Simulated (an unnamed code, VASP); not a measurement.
## Ge2MoN4 (MoGe2N4 monolayer): VASP beside the unnamed code

One calculation is typed for both programs; each brings its own data sets. How far apart do they land? The cell is taken from a series of runs on this material, whose earlier steps may have relaxed, scaled, displaced or heated it; both programs get it as it stands.

Method: plane waves, with VASP 6.6.1 beside it; PBE with D3(BJ), in the unnamed code.

**1. The structure**

The cell holds 7 atoms: 4 N, 2 Ge and 1 Mo. Its edges and angles: a = 2.997 Å, b = 2.997 Å, c = 25.456 Å, α = 90.0°, β = 90.0°, γ = 120.0°. Vacuum lies along c.

Structure file:

```xyz
7
Lattice="2.9969 0.0000 0.0000 -1.4985 2.5954 0.0000 0.0000 0.0000 25.4563" Properties=species:S:1:pos:R:3
N     0.0000    0.0000    9.0000
N     0.0000    1.7303   11.5142
N     0.0000    1.7303   13.9421
N     0.0000    0.0000   16.4563
Ge    0.0000    1.7303    9.6386
Ge    0.0000    1.7303   15.8177
Mo    0.0000    0.0000   12.7281
```

**2. VASP: single point, PBE with D3(BJ)**

With cell and atoms fixed, the geometry can't cause a difference; cores, projectors, grids and the points listed under the comparison can.

Lines of VASP's logs that name or quote its potential files are left out.

File INCAR:

```
SYSTEM = Ge2MoN4
PREC = Accurate
ENCUT = 520
EDIFF = 1E-06
NELM = 120
ISMEAR = -1
SIGMA = 0.02585
LREAL = .FALSE.
ALGO = Normal
GGA = PE
IVDW = 12
NBANDS = 38
LASPH = .TRUE.
LORBIT = 11
LWAVE = .FALSE.
LCHARG = .FALSE.
ISIF = 2
LDIPOL = .TRUE.
IDIPOL = 3
DIPOL = 0.5 0.5 0.5
LVHAR = .TRUE.
GGA_COMPAT = .FALSE.
EFERMI = MIDGAP
NELMDL = -8
KPAR = 2
```

File POSCAR:

```
Ge2MoN4
1.0
    2.9969298469      0.0000000000      0.0000000000
   -1.4984649235      2.5954173808      0.0000000000
    0.0000000000      0.0000000000     25.4562736271
N Ge Mo
4 2 1
Direct
    0.0000000000      0.0000000000      0.3535474254
    0.3333333333      0.6666666667      0.4523124181
    0.3333333333      0.6666666667      0.5476875819
    0.0000000000      0.0000000000      0.6464525746
    0.3333333333      0.6666666667      0.3786317116
    0.3333333333      0.6666666667      0.6213682884
    0.0000000000      0.0000000000      0.5000000000
```

File KPOINTS:

```
Automatic mesh
0
Gamma
18 18 1
0 0 0
```

PAW data sets: N, Ge_d and Mo_sv (PBE family, release 64).

Command:

```sh
mpirun -np 2 vasp_std
```

Numbers of over 12 decimals in the logs are rounded to 6 here.

Output:

```text
[banner, memory and clock lines left out]
running    2 mpi-ranks, on    1 nodes
 distrk:  each k-point on    1 cores,    2 groups
 distr:  one band on    1 cores,    1 groups

 POSCAR found type information on POSCAR N GeMo
 POSCAR found :  3 types and       7 ions
 LDA part: xc-table for (Slater+PW92), standard interpolation
 POSCAR, INCAR and KPOINTS ok, starting setup
 FFT: planning ... GRIDC
 FFT: planning ... GRID_SOFT
 FFT: planning ... GRID
 WAVECAR not read
 entering main loop
       N       E                     dE             d eps       ncg     rms          rms(c)
DAV:   1     0.788840981618E+03    0.78884E+03   -0.32347E+04  3870   0.272E+03
DAV:   2     0.595606977719E+02   -0.72928E+03   -0.70334E+03  3268   0.866E+02
DAV:   3    -0.562874224357E+02   -0.11585E+03   -0.11428E+03  3718   0.212E+02
DAV:   4    -0.639985379401E+02   -0.77111E+01   -0.76633E+01  3596   0.670E+01
DAV:   5    -0.642882906501E+02   -0.28975E+00   -0.28924E+00  4196   0.115E+01
DAV:   6    -0.642969077886E+02   -0.86171E-02   -0.86160E-02  4298   0.166E+00
DAV:   7    -0.642970599112E+02   -0.15212E-03   -0.15211E-03  4260   0.205E-01
DAV:   8    -0.642970656018E+02   -0.56906E-05   -0.56905E-05  4298   0.341E-02    0.348E+01
DAV:   9    -0.555338611030E+02    0.87632E+01   -0.49117E+01  4062   0.531E+01    0.885E+00
DAV:  10    -0.551283273317E+02    0.40553E+00   -0.10262E+01  3236   0.174E+01    0.883E+00
DAV:  11    -0.548403210310E+02    0.28801E+00   -0.90196E-01  3206   0.768E+00    0.263E+00
DAV:  12    -0.548383040511E+02    0.20170E-02   -0.17624E-01  3524   0.251E+00    0.757E-01
DAV:  13    -0.548348596633E+02    0.34444E-02   -0.22250E-02  3600   0.114E+00    0.274E-01
DAV:  14    -0.548348118445E+02    0.47819E-04   -0.48091E-03  3410   0.466E-01    0.122E-01
[...]
DAV:  20    -0.548350913005E+02   -0.57078E-04   -0.41259E-06  2744   0.936E-03    0.161E-03
DAV:  21    -0.548351128979E+02   -0.21597E-04   -0.55906E-07  2298   0.543E-03    0.128E-03
DAV:  22    -0.548351315784E+02   -0.18681E-04   -0.11769E-06  2320   0.446E-03    0.541E-04
DAV:  23    -0.548351372938E+02   -0.57154E-05   -0.27156E-07  2246   0.245E-03    0.460E-04
DAV:  24    -0.548351408673E+02   -0.35734E-05   -0.16743E-07  2178   0.165E-03    0.212E-04
DAV:  25    -0.548351425323E+02   -0.16651E-05   -0.49632E-08  2086   0.105E-03    0.149E-04
DAV:  26    -0.548351444863E+02   -0.19540E-05   -0.78890E-08  2162   0.100E-03    0.133E-04
DAV:  27    -0.548351448193E+02   -0.33296E-06   -0.11368E-08  1880   0.624E-04
   1 F= -.56545933E+02 E0= -.56545933E+02  d E =-.219587E-11
```

OUTCAR, selected parts (step 2):

```text
ion  position               nearest neighbor table
   1  0.000  0.000  0.354-   5 1.84   5 1.84   5 1.84
   2  0.333  0.667  0.452-   5 1.88   7 2.11   7 2.11   7 2.11
   3  0.333  0.667  0.548-   6 1.88   7 2.11   7 2.11   7 2.11
   4  0.000  0.000  0.646-   6 1.84   6 1.84   6 1.84
   5  0.333  0.667  0.379-   1 1.84   1 1.84   1 1.84   2 1.88
   6  0.333  0.667  0.621-   4 1.84   4 1.84   4 1.84   3 1.88
   7  0.000  0.000  0.500-   2 2.11   3 2.11   2 2.11   3 2.11   2 2.11   3 2.11

  LATTYP: Found a hexagonal cell.
 ALAT       =     2.9969298469
 C/A-ratio  =     8.4941172892

 Subroutine GETGRP returns: Found 12 space group operations
 (whereof 12 operations were pure point group operations)

The static configuration has the point symmetry D_3h.

 Found     37 irreducible k-points:

   k-points           NKPTS =     37   k-points in BZ     NKDIM =     37   number of bands    NBANDS=     38

   dimension x,y,z NGX =    24 NGY =   24 NGZ =  192
   dimension x,y,z NGXF=    48 NGYF=   48 NGZF=  384

   ENCUT  =  520.0 eV  38.22 Ry    6.18 a.u.   5.57  5.57 47.33*2*pi/ulx,y,z

   NELECT =      62.0000    total number of electrons

 k-points in reciprocal lattice and weights: Automatic mesh
   0.00000000  0.00000000  0.00000000       0.003
   0.05555556 -0.00000000  0.00000000       0.019
   0.11111111 -0.00000000  0.00000000       0.019
   0.16666667 -0.00000000  0.00000000       0.019
   0.22222222 -0.00000000  0.00000000       0.019
   0.27777778  0.00000000  0.00000000       0.019
   0.33333333 -0.00000000  0.00000000       0.019
   0.38888889  0.00000000  0.00000000       0.019
   0.44444444 -0.00000000  0.00000000       0.019
[...]
0.33333333  0.27777778  0.00000000       0.037
   0.33333333  0.33333333  0.00000000       0.006

 dipolmoment           0.000000      0.000000      0.000000 electrons x Angstroem

 average (electrostatic) potential at core
       1 -69.3831       2 -69.2054       3 -69.2054       4 -69.3831       5 -80.2829
       6 -80.2829       7 -82.5724

 E-fermi :   0.2783

 k-point     1 :       0.0000    0.0000    0.0000
  band No.  band energies     occupation
    ...
     27      -3.1272      2.00000
     28      -2.8139      2.00000
     29      -2.8139      2.00000
     30      -2.1663      2.00000
     31      -0.3860      2.00000
     32       1.9353      0.00000
     33       2.0365      0.00000
     34       2.5190      0.00000
     35       2.5190      0.00000
     36       2.5759      0.00000
    ...

 k-point     2 :       0.0556   -0.0000    0.0000
  band No.  band energies     occupation
    ...
     27      -3.1903      2.00000
     28      -2.9675      2.00000
     29      -2.8699      2.00000
     30      -2.0738      2.00000
     31      -0.3402      2.00000
     32       1.9009      0.00000
     33       2.0036      0.00000
     34       2.5567      0.00000
     35       2.6045      0.00000
     36       2.6130      0.00000
    ...

 k-point     3 :       0.1111   -0.0000    0.0000
  band No.  band energies     occupation
    ...
     27      -3.3574      2.00000
     28      -3.1413      2.00000
     29      -3.0261      2.00000
     30      -2.0068      2.00000
     31      -0.3848      2.00000
     32       1.7820      0.00000
     33       2.0434      0.00000
     34       2.5029      0.00000
     35       2.8391      0.00000
     36       3.0019      0.00000
    ...

 Edisp (eV)   -1.71079

  Total      -0.11225    -0.11225    -0.15082     0.00000     0.00000    -0.00000
  in kB      -0.90829    -0.90829    -1.22040     0.00000     0.00000    -0.00000
  external pressure =       -1.01 kB  Pullay stress =        0.00 kB

  energy-cutoff  :      520.00
  volume of cell :      198.01
      direct lattice vectors                 reciprocal lattice vectors
     2.996929847  0.000000000  0.000000000     0.333674811  0.192647242  0.000000000
    -1.498464924  2.595417381  0.000000000     0.000000000  0.385294484  0.000000000
     0.000000000  0.000000000 25.456273627     0.000000000  0.000000000  0.039283047

 POSITION                                       TOTAL-FORCE (eV/Angst)
 -----------------------------------------------------------------------------------
      0.00000      0.00000      9.00000         0.000000     -0.000000      0.048384
     -0.00000      1.73028     11.51419        -0.000000     -0.000000     -0.054773
     -0.00000      1.73028     13.94208        -0.000000     -0.000000      0.054773
      0.00000      0.00000     16.45627         0.000000     -0.000000     -0.048384
     -0.00000      1.73028      9.63855        -0.000000     -0.000000     -0.024499
     -0.00000      1.73028     15.81772         0.000000     -0.000000      0.024499
      0.00000      0.00000     12.72814        -0.000000      0.000000      0.000000
 -----------------------------------------------------------------------------------
    total drift:                                0.000001     -0.000001     -0.000000

  FREE ENERGIE OF THE ION-ELECTRON SYSTEM (eV)
  ---------------------------------------------------
  free  energy   TOTEN  =       -56.5459333462 eV

  energy  without entropy=      -56.5459333462  energy(sigma->0) =      -56.54593335

 vacuum level on the upper side and lower side of the slab         5.352         5.352

 total charge
# of ion       s       p       d       tot
------------------------------------------
    1        1.250   2.532   0.000   3.783
    2        1.245   2.487   0.000   3.732
    3        1.245   2.487   0.000   3.732
    4        1.250   2.532   0.000   3.783
    5        1.026   1.368  10.351  12.745
    6        1.026   1.368  10.351  12.745
    7        2.300   6.260   3.845  12.405
--------------------------------------------------
tot          9.343  19.034  24.548  52.925

[... 3 further parts left out ...]
```

This run has no spin polarisation, so a moment on Mo, if there is one, isn't seen.

(Part 1 of 2 ends here.)

[Lines on the potential files, build, host, timing and source positions are cut from VASP's logs without a mark.]

[Logs are printed without paths, hosts, clocks, repeated set-up lines and the standing remarks that a program may print on its own settings, such as how far it seeks lower states.]

[Hosts, paths, dates, database ids (printed as entryN), source tags and the programs' standing remarks are cut or masked in the printed files.]

[VASP runs that did not converge can be left out without a line of their own.]
